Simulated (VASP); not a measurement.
# SOF₂: screened Coulomb integrals of an active space by constrained RPA

SOF₂, molecule in box, 4 atoms in the cell. PBE, constrained RPA for the effective Coulomb interaction; PAW potentials O_GW, S_GW, F_GW (PBE set).

Room added around the molecule (Å): 8; Target states: HOMO-1 to LUMO+1; Empty bands asked for: 287; Cutoff of the response function (eV): 80.

## Input

INCAR.step1:
```
ENCUT = 490
PREC = Accurate
ISMEAR = -1
SIGMA = 0.02
LASPH = T
EDIFF = 1E-7
GGA = PE
ALGO = Normal
NELM = 150
LWAVE = T
LCHARG = F
```

INCAR.step2, as INCAR.step1 but for:
```
- NELM = 150
+ NELM = 40
+ NELMIN = 12
+ NBANDS = 300
+ LOPTICS = T
```

INCAR.step3:
```
SYSTEM = SOF2
  ENCUT = 490
  PREC = Accurate
  ISMEAR = -1
  SIGMA = 0.02
  LASPH = .True.
  GGA = PE
  ALGO = CRPA
  NBANDS = 300
  ENCUTGW = 80
  PRECFOCK = Fast
  LOCALIZED_BASIS = BLOCH
  LWAVE = .False.
  LCHARG = .False.
  NCRPA_BANDS = 12 13 14 15
  NTARGET_STATES = 12 13 14 15
```

KPOINTS:
```
k-points
0
Gamma
  1 1 1
```

POSCAR:
```
SOF2
1.0
   10.0600000000      0.0000000000      0.0000000000
    0.0000000000      9.2500000000      0.0000000000
    0.0000000000      0.0000000000     10.2800000000
O S F
1 1 2
Direct
    0.6022266400      0.4877621600      0.3890612800
    0.4945029900      0.4344864900      0.4641682900
    0.3977733600      0.5675027100      0.4881079800
    0.5436680000      0.4324972900      0.6109387200
```

Commands (each step's output is kept before the next begins):
```
cat potpaw_PBE.64/O_GW/POTCAR potpaw_PBE.64/S_GW/POTCAR potpaw_PBE.64/F_GW/POTCAR > POTCAR
cp INCAR.step1 INCAR
mpirun -np 4 vasp_std > vasp.out
cp INCAR.step2 INCAR
mpirun -np 4 vasp_std > vasp.out
cp INCAR.step3 INCAR
mpirun -np 4 vasp_std > vasp.out
```

## Result

- Screened Coulomb integral, mean over all pairs of target states (eV): 8.43
- Bare Coulomb integral, mean over all pairs (eV): 10.31
- Screened exchange between different states, mean (eV): 0.53
- Bare exchange between different states, mean (eV): 0.90

Target levels:

| Band | Energy (eV) | Occupation |
|---|---|---|
| 12 | -9.00 | 1.00 |
| 13 | -7.81 | 1.00 |
| 14 | -1.91 | 0.00 |
| 15 | -0.79 | 0.00 |

Screened density-density integrals (eV):

| Band | 12 | 13 | 14 | 15 |
|---|---|---|---|---|
| 12 | 10.37 | 8.80 | 8.31 | 7.59 |
| 13 | 8.80 | 9.42 | 8.32 | 8.07 |
| 14 | 8.31 | 8.32 | 8.87 | 7.84 |
| 15 | 7.59 | 8.07 | 7.84 | 8.29 |

Screened exchange integrals (eV):

| Band | 12 | 13 | 14 | 15 |
|---|---|---|---|---|
| 12 | 10.37 | 0.38 | 0.86 | 0.15 |
| 13 | 0.38 | 9.42 | 0.56 | 0.88 |
| 14 | 0.86 | 0.56 | 8.87 | 0.37 |
| 15 | 0.15 | 0.88 | 0.37 | 8.29 |

Bare density-density integrals (eV):

| Band | 12 | 13 | 14 | 15 |
|---|---|---|---|---|
| 12 | 13.85 | 11.38 | 9.80 | 8.77 |
| 13 | 11.38 | 11.88 | 10.07 | 9.64 |
| 14 | 9.80 | 10.07 | 10.91 | 9.51 |
| 15 | 8.77 | 9.64 | 9.51 | 10.05 |

VASP 6.6.1 took 108 s on 4 cores (Intel Xeon Platinum 8259CL @ 2.50GHz (Skylake/Cascade Lake)), a shared host.
